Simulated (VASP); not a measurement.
Level of theory: PBEsol GGA, VASP's PBE PAW potentials (set 64) (plane waves; VASP 6.6.1).

VASP ran on this input.

File KPOINTS:
```
Automatic mesh
0
Gamma
16 16 13
0 0 0
```

**POSCAR**
```
AlB2
1
    1.4999894747    -2.5980575202    -0.0000000000
    1.4999894747     2.5980575202    -0.0000000000
   -0.0000000000    -0.0000000000     3.2675338738
Al B
1 2
Direct
  1.0000000000   0.0000000000   0.0000000000
  0.3333330000   0.6666670000   0.5000000000
  0.6666670000   0.3333330000   0.5000000000
```

**INCAR**
```
ALGO=Normal
EDIFF=1E-7
ENCUT=520
GGA=PS
ISIF=2
ISMEAR=-5
LASPH=.TRUE.
LCHARG=.TRUE.
LORBIT=11
LREAL=.FALSE.
LWAVE=.FALSE.
NEDOS=601
NELM=100
PREC=Accurate
SYSTEM=AlB2
```

POTCAR, in this order: Al B (PBE.64 set). Program: vasp_std.

Output

File OSZICAR:
```
       N       E                     dE             d eps       ncg     rms          rms(c)
DAV:   1     0.359516257595E+01    0.35952E+01   -0.39378E+03  3592   0.873E+02
DAV:   2    -0.195541054302E+02   -0.23149E+02   -0.22464E+02  4688   0.122E+02
DAV:   3    -0.198667395480E+02   -0.31263E+00   -0.31158E+00  4568   0.166E+01
DAV:   4    -0.198677321241E+02   -0.99258E-03   -0.10212E-02  5248   0.733E-01
DAV:   5    -0.198677334670E+02   -0.13429E-05   -0.14304E-05  4664   0.165E-02    0.550E+00
DAV:   6    -0.185754038009E+02    0.12923E+01   -0.28409E+00  3872   0.981E+00    0.256E+00
DAV:   7    -0.183875094634E+02    0.18789E+00   -0.92189E-01  4568   0.562E+00    0.873E-01
DAV:   8    -0.183836890196E+02    0.38204E-02   -0.14331E-02  3728   0.130E+00    0.161E-01
DAV:   9    -0.183835273882E+02    0.16163E-03   -0.13960E-03  4832   0.231E-01    0.551E-02
DAV:  10    -0.183835150971E+02    0.12291E-04   -0.38936E-05  4384   0.526E-02    0.191E-02
DAV:  11    -0.183835143305E+02    0.76656E-06   -0.12253E-06  4992   0.106E-02    0.480E-03
DAV:  12    -0.183835143730E+02   -0.42448E-07   -0.10941E-08  3296   0.988E-04
   1 F= -.18383514E+02 E0= -.18383514E+02  d E =0.000000E+00
```

### OUTCAR
```
------------------------ aborting loop because EDIFF is reached ----------------------------------------
  FORCE on cell =-STRESS in cart. coord.  units (eV):
  Direction    XX          YY          ZZ          XY          YZ          ZX
  --------------------------------------------------------------------------------------
  Total       -0.0267711     -0.0267711     -0.1733432      0.0000000      0.0000000     -0.0000000
  in kB       -1.6841841     -1.6841835    -10.9051193      0.0000000      0.0000000     -0.0000000
  external PRESSURE =      -4.7578290 kB  Pullay stress =       0.0000000 kB
  volume of cell :       25.47
      direct lattice vectors                 reciprocal lattice vectors
     1.499989475 -2.598057520  0.000000000     0.333335672 -0.192451474  0.000000000
     1.499989475  2.598057520  0.000000000     0.333335672  0.192451474  0.000000000
     0.000000000  0.000000000  3.267533874     0.000000000  0.000000000  0.306041204
 POSITION                                       TOTAL-FORCE (eV/Angst)
 -----------------------------------------------------------------------------------
      0.00000      0.00000      0.00000        -0.000000      0.000000      0.000000
      1.49999      0.86602      1.63377         0.000000     -0.000000      0.000000
      1.49999     -0.86602      1.63377         0.000000      0.000000      0.000000
 -----------------------------------------------------------------------------------
    total drift:                                0.000000     -0.000000      0.000000
  FREE ENERGIE OF THE ION-ELECTRON SYSTEM (eV)
  ---------------------------------------------------
  free  energy   TOTEN  =       -18.3835143730 eV

  energy  without entropy=      -18.3835143730  energy(sigma->0) =      -18.38351437

 total charge

# of ion       s       p       d       tot
------------------------------------------
    1        0.357   0.354   0.000   0.711
    2        0.672   1.344   0.000   2.015
    3        0.672   1.344   0.000   2.015
--------------------------------------------------
tot          1.701   3.041   0.000   4.742
```
(Selected blocks of OUTCAR.)

For a metal the tetrahedron method with Blöchl corrections gives inexact stress and forces.

The compound is AlB2 in the AlB2 type structure. It was relaxed first. The electron count is odd and the run is not spin-polarised, which forces a metal.
